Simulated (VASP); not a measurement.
Calculation: PBE GGA, VASP's PBE PAW potentials (set 64) (plane waves; VASP).

VASP ran on this input.

### POSCAR
```
Te2Au
5.1873430
  0.4103181020   0.7050412082  -0.0002286621
  0.4103181020  -0.7050412082   0.0002286621
  0.0000000000  -0.0001491276  -1.0000000296
Te Au
2 1
Cart
  0.4103181020  -0.2606333246  -0.7103424395
  0.4103181020   0.2604841969  -0.2896575901
  0.0000000000   0.0000000000   0.0000000000
```

**INCAR**
```
ALGO=Normal
EDIFF=1E-7
ENCUT=400
GGA=PE
ICHARG=11
ISMEAR=0
LASPH=.True.
LCHARG=.False.
LMAXMIX=6
LORBIT=11
LREAL=.False.
LWAVE=.False.
NELM=100
PREC=Accurate
SIGMA=0.05
SYSTEM=Te2Au
```

### KPOINTS
```
k-points along high-symmetry lines
10
Line-mode
Reciprocal
  0.000000   0.000000   0.000000 ! GAMMA
  0.343948   0.343948   0.000000 ! C

 -0.343948   0.656052   0.000000 ! C_2
 -0.500000   0.500000   0.000000 ! Y_2

 -0.500000   0.500000   0.000000 ! Y_2
  0.000000   0.000000   0.000000 ! GAMMA

  0.000000   0.000000   0.000000 ! GAMMA
 -0.500000   0.500000   0.500000 ! M_2

 -0.500000   0.500000   0.500000 ! M_2
 -0.343855   0.656145   0.500000 ! D

  0.343855   0.343855   0.500000 ! D_2
  0.000000   0.000000   0.500000 ! A

  0.000000   0.000000   0.500000 ! A
  0.000000   0.000000   0.000000 ! GAMMA

  0.000000   0.500000   0.500000 ! L_2
  0.000000   0.000000   0.000000 ! GAMMA

  0.000000   0.000000   0.000000 ! GAMMA
  0.000000   0.500000   0.000000 ! V_2
```

POTCAR, in this order: Te Au (PBE.64 set). Program: vasp_std. Read from the step before: CHGCAR.

The run wrote:

OUTCAR:
```
 ion  position               nearest neighbor table
   1  0.315  0.685  0.710-   3 2.75   3 2.93   3 2.93   2 3.19   2 3.19   2 3.47
   2  0.685  0.315  0.290-   3 2.75   3 2.93   3 2.93   1 3.19   1 3.19   1 3.47
   3  0.000  0.000  0.000-   1 2.75   2 2.75   2 2.93   1 2.93   2 2.93   1 2.93
  LATTYP: Found a base centered monoclinic cell.
 ALAT       =     7.3145815369
 B/A-ratio  =     0.5819774443
 C/A-ratio  =     0.7091783973
 COS(beta)  =    -0.0001751968
 Subroutine PRICEL returns:
 Original cell was already a primitive cell.
 Subroutine GETGRP returns: Found  4 space group operations
The static configuration has the point symmetry C_2h.
The dynamic configuration has the point symmetry C_2h.
 Subroutine INISYM returns: Found  4 space group operations
   k-points           NKPTS =     90   k-points in BZ     NKDIM =     90   number of bands    NBANDS=     15
   number of dos      NEDOS =    301   number of ions     NIONS =      3
   total plane-waves  NPLWV =  28224
   dimension x,y,z NGX =    28 NGY =   28 NGZ =   36
   dimension x,y,z NGXF=    56 NGYF=   56 NGZF=   72
   ions per type =               2   1
   PREC   = accura    normal or accurate (medium, high low for compatibility)
   ISTART =      0    job   : 0-new  1-cont  2-samecut
   ICHARG =     11    charge: 1-file 2-atom 10-const
   ISPIN  =      1    spin polarized calculation?
...
```

### OSZICAR
```
       N       E                     dE             d eps       ncg     rms          rms(c)
DAV:   1     0.104276720517E+03    0.10428E+03   -0.83784E+03  2740   0.101E+03
DAV:   2    -0.427406242912E+01   -0.10855E+03   -0.10640E+03  3494   0.205E+02
DAV:   3    -0.801500936272E+01   -0.37409E+01   -0.37158E+01  3176   0.404E+01
DAV:   4    -0.806542664278E+01   -0.50417E-01   -0.50396E-01  3911   0.508E+00
DAV:   5    -0.806579808418E+01   -0.37144E-03   -0.37143E-03  3337   0.349E-01
DAV:   6    -0.806581238756E+01   -0.14303E-04   -0.14303E-04  4050   0.478E-02
DAV:   7    -0.806581259827E+01   -0.21071E-06   -0.21042E-06  3177   0.378E-03
DAV:   8    -0.806581260785E+01   -0.95843E-08   -0.95399E-08  2632   0.669E-04
   1 F= -.80658126E+01 E0= -.80627717E+01  d E =-.608177E-02
```

### OUTCAR
```
 val. band max:        7.3204256340   @ k =  -0.1667   0.1667   0.1667

 cond. band min:       7.3275334518   @ k =  -0.0556   0.0556   0.0556



 k-point     1 :       0.0000    0.0000    0.0000
  band No.  band energies     occupation
      1      -6.0153      2.00000
      2      -2.8032      2.00000
      3       1.0695      2.00000
      4       1.6993      2.00000
      5       1.8266      2.00000
      6       2.8729      2.00000
      7       2.8879      2.00000
      8       3.6971      2.00000
      9       6.3400      2.00000
     10       6.4554      2.00000
     11       7.3112      1.35001
     12       7.3181      1.20451
     13       8.2161      0.00000
     14       9.9152      0.00000
     15      10.5011      0.00000

 k-point     2 :       0.0382    0.0382    0.0000
  band No.  band energies     occupation
      1      -5.9766      2.00000
      2      -2.8327      2.00000
      3       1.1075      2.00000
      4       1.7177      2.00000
      5       1.8627      2.00000
      6       2.8726      2.00000
      7       2.8793      2.00000
      8       3.6864      2.00000
      9       5.8870      2.00000
     10       6.5926      2.00000
     11       6.5959      2.00000
     12       7.7179      0.00000
     13       8.5011      0.00000
     14      10.1896      0.00000
     15      10.5670      0.00000

 k-point     3 :       0.0764    0.0764    0.0000
  band No.  band energies     occupation
      1      -5.8617      2.00000
      2      -2.9189      2.00000
      3       1.2134      2.00000
      4       1.7750      2.00000
      5       1.9635      2.00000
      6       2.8559      2.00000
      7       2.8705      2.00000
      8       3.6478      2.00000
      9       5.2289      2.00000
     10       5.7695      2.00000
     11       6.6467      2.00000
     12       7.7945      0.00000
     13       8.8574      0.00000
     14      10.6739      0.00000
     15      10.9036      0.00000

...
```

The density is held fixed in this step, so its total energy and stress have no physical meaning. Unless said otherwise, spin-orbit coupling is left out, though it shifts the bands of the heavy elements here.

The compound is Te2Au in the sg12 structure. It was relaxed first. The electron count is odd and the run is not spin-polarised, which forces a metal.
